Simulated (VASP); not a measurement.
Method: PBEsol GGA, VASP's PBE PAW potentials (set 64) (plane waves; VASP).

VASP ran on this input.

INCAR:
```
ALGO  =  Normal
EDIFF  =  1E-7
ENCUT  =  520
GGA  =  PS
ICHARG  =  11
ISMEAR  =  0
LASPH  =  T
LCHARG  =  F
LMAXMIX  =  4
LORBIT  =  11
LREAL  =  F
LWAVE  =  F
NELM  =  100
PREC  =  Accurate
SIGMA  =  0.05
SYSTEM  =  TiB2
```

**KPOINTS**
```
k-points along high-symmetry lines
10
Line-mode
Reciprocal
  0.000000   0.000000   0.000000 ! GAMMA
 -0.000000   0.500000   0.000000 ! M

 -0.000000   0.500000   0.000000 ! M
 -0.333333   0.666667   0.000000 ! K

 -0.333333   0.666667   0.000000 ! K
  0.000000   0.000000   0.000000 ! GAMMA

  0.000000   0.000000   0.000000 ! GAMMA
  0.000000   0.000000   0.500000 ! A

  0.000000   0.000000   0.500000 ! A
 -0.000000   0.500000   0.500000 ! L

 -0.000000   0.500000   0.500000 ! L
 -0.333333   0.666667   0.500000 ! H

 -0.333333   0.666667   0.500000 ! H
  0.000000   0.000000   0.500000 ! A

 -0.000000   0.500000   0.500000 ! L
 -0.000000   0.500000   0.000000 ! M

 -0.333333   0.666667   0.500000 ! H
 -0.333333   0.666667   0.000000 ! K
```

### POSCAR
```
TiB2
1
    1.5090223043    -2.6137033271     0.0000000000
    1.5090223043     2.6137033271     0.0000000000
   -0.0000000000    -0.0000000000     3.1864759799
Ti B
1 2
Direct
  1.0000000000   0.0000000000   0.0000000000
  0.3333330000   0.6666670000   0.5000000000
  0.6666670000   0.3333330000   0.5000000000
```

POTCAR, in this order: Ti_sv B (PBE.64 set). Program: vasp_std. Read from the step before: CHGCAR.

The resulting files:

**OUTCAR**
```
 ion  position               nearest neighbor table
   1  0.000  0.000  0.000-   2 2.36   3 2.36   2 2.36   3 2.36   3 2.36   3 2.36   2 2.36   2 2.36
                             3 2.36   3 2.36   2 2.36   2 2.36
   2  0.333  0.667  0.500-   3 1.74   3 1.74   3 1.74   1 2.36   1 2.36   1 2.36   1 2.36   1 2.36
                             1 2.36
   3  0.667  0.333  0.500-   2 1.74   2 1.74   2 1.74   1 2.36   1 2.36   1 2.36   1 2.36   1 2.36
                             1 2.36
  LATTYP: Found a hexagonal cell.
 ALAT       =     3.0180446314
 C/A-ratio  =     1.0558081040
 Subroutine PRICEL returns:
 Original cell was already a primitive cell.
 Subroutine GETGRP returns: Found 24 space group operations
The static configuration has the point symmetry D_6h.
The dynamic configuration has the point symmetry D_6h.
 Subroutine INISYM returns: Found 24 space group operations
   k-points           NKPTS =     90   k-points in BZ     NKDIM =     90   number of bands    NBANDS=     13
   number of dos      NEDOS =    301   number of ions     NIONS =      3
   total plane-waves  NPLWV =  13824
   dimension x,y,z NGX =    24 NGY =   24 NGZ =   24
   dimension x,y,z NGXF=    48 NGYF=   48 NGZF=   48
   ions per type =               1   2
   PREC   = accura    normal or accurate (medium, high low for compatibility)
   ISTART =      0    job   : 0-new  1-cont  2-samecut
   ICHARG =     11    charge: 1-file 2-atom 10-const
   ISPIN  =      1    spin polarized calculation?
   LNONCOLLINEAR =      F non collinear calculations
   LSORBIT =      F    spin-orbit coupling
   INIWAV =      1    electr: 0-lowe 1-rand  2-diag
   ENCUT  =  520.0 eV  38.22 Ry    6.18 a.u.   5.61  5.61  5.92*2*pi/ulx,y,z
   NELM   =    100;   NELMIN=  2; NELMDL= -5     # of ELM steps
   EDIFF  = 0.1E-06   stopping-criterion for ELM
   LREAL  =      F    real-space projection
   NLSPLINE    = F    spline interpolate recip. space projectors
   LMAXMIX     =    4 max onsite mixed and CHGCAR
   VOSKOWN=      0    Vosko Wilk Nusair interpolation
   EDIFFG = 0.1E-05   stopping-criterion for IOM
   NSW    =      0    number of steps for IOM
   NBLOCK =      1;   KBLOCK =      1    inner block; outer block
   IBRION =     -1    ionic relax: 0-MD 1-quasi-New 2-CG
   NFREE  =      0    steps in history (QN), initial steepest desc. (CG)
   ISIF   =      2    stress and relaxation
   ISYM   =      2    0-nonsym 1-usesym 2-fastsym
   TEIN   =    0.0    initial temperature
   TEBEG  =    0.0;   TEEND  =   0.0 temperature during run
   SMASS  =  -3.00    Nose mass-parameter (am)
   PSTRESS=    0.0 pullay stress
   NELECT =      18.0000    total number of electrons
   EFERMI =   0.00;   METHOD = LEGACY
   ISMEAR =     0;   SIGMA  =   0.05  broadening in eV -4-tet -1-fermi 0-gaus
   IALGO  =     38    algorithm
   LDIAG  =      T    sub-space diagonalisation (order eigenvalues)
   IMIX   =      4    mixing-type and parameters
     AMIX     =   0.40;   BMIX     =  1.00
     AMIX_MAG =   1.60;   BMIX_MAG =  1.00
     AMIN     =   0.10
   GGA     = PS    functional components
   VOSKOWN =     0    Vosko Wilk Nusair interpolation
   LHFCALC =     F    Hartree Fock is set to
   LHFONE  =     F    Hartree Fock one center treatment
   AEXX    =    0.0000 exact exchange contribution
   IVDW    =     0    specifies the selected vdW correction
   LEPSILON=     F    determine dielectric tensor
   LRPA    =     F    only Hartree local field effects (RPA)
  energy-cutoff  :      520.00
  volume of cell :       25.14
      direct lattice vectors                 reciprocal lattice vectors
     1.509022304 -2.613703327  0.000000000     0.331340364 -0.191299447  0.000000000
     1.509022304  2.613703327  0.000000000     0.331340364  0.191299447  0.000000000
     0.000000000  0.000000000  3.186475980     0.000000000  0.000000000  0.313826310
 k-point     1 :   0.0000 0.0000 0.0000  plane waves:     647
 k-point     2 :   0.0000 0.0556 0.0000  plane waves:     675
 k-point     3 :   0.0000 0.1111 0.0000  plane waves:     679
 k-point     4 :   0.0000 0.1667 0.0000  plane waves:     676
 k-point     5 :   0.0000 0.2222 0.0000  plane waves:     680
...
```

File OSZICAR:
```
       N       E                     dE             d eps       ncg     rms          rms(c)
DAV:   1     0.126284281738E+03    0.12628E+03   -0.96703E+03  2345   0.162E+03
DAV:   2    -0.156867940604E+02   -0.14197E+03   -0.13773E+03  2430   0.394E+02
DAV:   3    -0.245641477043E+02   -0.88774E+01   -0.85584E+01  3415   0.906E+01
DAV:   4    -0.248197681877E+02   -0.25562E+00   -0.25495E+00  2739   0.140E+01
DAV:   5    -0.248279967485E+02   -0.82286E-02   -0.82281E-02  3306   0.219E+00
DAV:   6    -0.248281307777E+02   -0.13403E-03   -0.13403E-03  2809   0.229E-01
DAV:   7    -0.248281338009E+02   -0.30231E-05   -0.30241E-05  3377   0.279E-02
DAV:   8    -0.248281338974E+02   -0.96496E-07   -0.96711E-07  2228   0.313E-03
   1 F= -.24828134E+02 E0= -.24827718E+02  d E =-.831629E-03
```

File OUTCAR:
```
 val. band max:       10.0545410607   @ k =   0.0000   0.0000   0.3889

 cond. band min:      10.1624239091   @ k =  -0.1481   0.5741   0.0000



 k-point     1 :       0.0000    0.0000    0.0000
  band No.  band energies     occupation
      1     -46.5001      2.00000
      2     -22.9612      2.00000
      3     -22.6365      2.00000
      4     -22.6365      2.00000
      5      -3.4371      2.00000
      6       7.4334      2.00000
      7       7.4335      2.00000
      8       7.9286      2.00000
      9       7.9593      2.00000
     10      12.0953      0.00000
     11      12.0953      0.00000
     12      13.9739      0.00000
     13      13.9739      0.00000

 k-point     2 :       0.0000    0.0556    0.0000
  band No.  band energies     occupation
      1     -46.4983      2.00000
      2     -22.9590      2.00000
      3     -22.6500      2.00000
      4     -22.6395      2.00000
      5      -3.3767      2.00000
      6       7.2605      2.00000
      7       7.4252      2.00000
      8       7.8729      2.00000
      9       7.9889      2.00000
     10      12.0769      0.00000
     11      12.2071      0.00000
     12      13.6835      0.00000
     13      13.7224      0.00000

 k-point     3 :       0.0000    0.1111    0.0000
  band No.  band energies     occupation
      1     -46.4932      2.00000
      2     -22.9525      2.00000
      3     -22.6888      2.00000
      4     -22.6483      2.00000
      5      -3.1971      2.00000
      6       6.7778      2.00000
      7       7.3969      2.00000
      8       7.7283      2.00000
      9       8.0723      2.00000
     10      12.0246      0.00000
     11      12.5112      0.00000
     12      13.1350      0.00000
     13      13.2930      0.00000

 k-point     4 :       0.0000    0.1667    0.0000
  band No.  band energies     occupation
      1     -46.4854      2.00000
      2     -22.9427      2.00000
      3     -22.7477      2.00000
      4     -22.6617      2.00000
...
```

The density is held fixed in this step, so its total energy and stress have no physical meaning.

The compound is TiB2 in the AlB2 type structure. It was relaxed first. It is a metal: the small gap between the printed band edges is no real gap, since the k-points on the path step over the band crossings.
